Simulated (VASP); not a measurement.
The system is ZrTaO4.

```
CELL_PARAMETERS angstrom
3.49141 -3.47121 -0.05432
3.52245 3.50179 0.01317
-0.03725 0.06019 6.53792
ATOMIC_POSITIONS crystal
Zr 0.98433 0.00756 0.00006
Zr 0.01003 0.01177 0.47146
Ta 0.52636 0.53146 0.25261
Ta 0.51019 0.46942 0.76379
O 0.20704 0.22739 0.28226
O 0.20596 0.24842 0.75521
O 0.80515 0.81113 0.26922
O 0.78557 0.79798 0.76832
O 0.31311 0.68847 0.00460
O 0.32729 0.70293 0.49497
O 0.63023 0.29845 0.97891
O 0.73251 0.29176 0.49355
```

The cell was built by a generator and needn't be a form met in nature.

- Program: VASP 6.6.1
- Task: relaxation of cell and atoms
- Functional: PBE
- Potentials or basis: VASP PAW PBE potentials, release 64 (Zr_sv, Ta_pv, O)
- Cutoff: 520 eV
- k mesh: 5 × 5 × 4
- Occupations: gaussian, width 0.15 eV
- Spin: no spin polarisation

At the start: pressure -0.5 GPa; volume 13.32 Å³/atom.

Task: How do energy, volume and symmetry change on relaxing?

Result: Over 31 steps the energy falls by 272.8 meV/atom and the volume is 12.62 Å³/atom (-5.3 %); space group Cmcm (No. 63, to 0.05 Å).

The path:
```tsv
step	energy change (eV)	largest force (eV/Å)	pressure (GPa)	volume (Å³)
1	0.0000	8.8024	-0.54	159.85
2	-1.1237	6.5882	-3.80	158.65
3	-2.1979	2.5637	-8.73	159.30
4	-2.5766	1.8425	12.74	144.60
5	-2.7883	1.2660	3.51	149.73
6	-3.0376	1.0903	-0.28	151.64
7	-3.0413	1.3230	-0.71	151.92
8	-3.1954	0.5570	-0.94	151.82
9	-3.2059	0.3872	-0.85	151.78
10	-3.2386	0.2828	1.15	150.41
11	-3.2387	0.2773	1.21	150.35
12	-3.2513	0.1966	-0.80	151.67
13	-3.2516	0.2089	-0.60	151.49
14	-3.2593	0.1543	0.08	151.14
15	-3.2599	0.1662	0.29	151.01
16	-3.2643	0.1290	-0.10	151.31
17	-3.2650	0.1453	-0.30	151.47
18	-3.2681	0.0771	0.25	151.15
19	-3.2681	0.0798	0.31	151.10
20	-3.2694	0.0749	-0.35	151.51
21	-3.2694	0.0789	-0.23	151.44
22	-3.2705	0.0531	0.06	151.25
23	-3.2705	0.0624	0.12	151.20
24	-3.2713	0.0456	0.00	151.30
25	-3.2713	0.0566	-0.03	151.33
26	-3.2720	0.0426	-0.04	151.36
27	-3.2722	0.0429	-0.03	151.37
28	-3.2722	0.0781	-0.03	151.39
29	-3.2728	0.0624	0.00	151.36
30	-3.2731	0.0615	0.04	151.34
31	-3.2736	0.0290	-0.06	151.40
```

Final structure:
```yaml
crystal:
  lattice:
    - [3.45492, -3.50517, -0.00120]
    - [3.45237, 3.50258, 0.00223]
    - [0.00219, -0.00086, 6.25546]
  atoms:
    - { symbol: Zr, position: [0.00496, 0.00868, 0.00280] }
    - { symbol: Zr, position: [0.00175, 0.00604, 0.50286] }
    - { symbol: Ta, position: [0.50427, 0.50621, 0.25315] }
    - { symbol: Ta, position: [0.50223, 0.50826, 0.75293] }
    - { symbol: O, position: [0.21542, 0.21171, 0.25405] }
    - { symbol: O, position: [0.20621, 0.22116, 0.75111] }
    - { symbol: O, position: [0.80014, 0.79365, 0.25134] }
    - { symbol: O, position: [0.79081, 0.80326, 0.75447] }
    - { symbol: O, position: [0.30932, 0.70165, 0.00551] }
    - { symbol: O, position: [0.30902, 0.70221, 0.50028] }
    - { symbol: O, position: [0.69696, 0.31221, 0.00088] }
    - { symbol: O, position: [0.69669, 0.31171, 0.50559] }
```

Cost: the PBE cell relaxation behind this (12 atoms in its input) took 12 min (wall time) on 4 MPI ranks of Intel Xeon 6975P-C (Granite Rapids). The command was `mpirun -np 4 vasp_std > vasp.out`. The host was shared, so the time is rough.
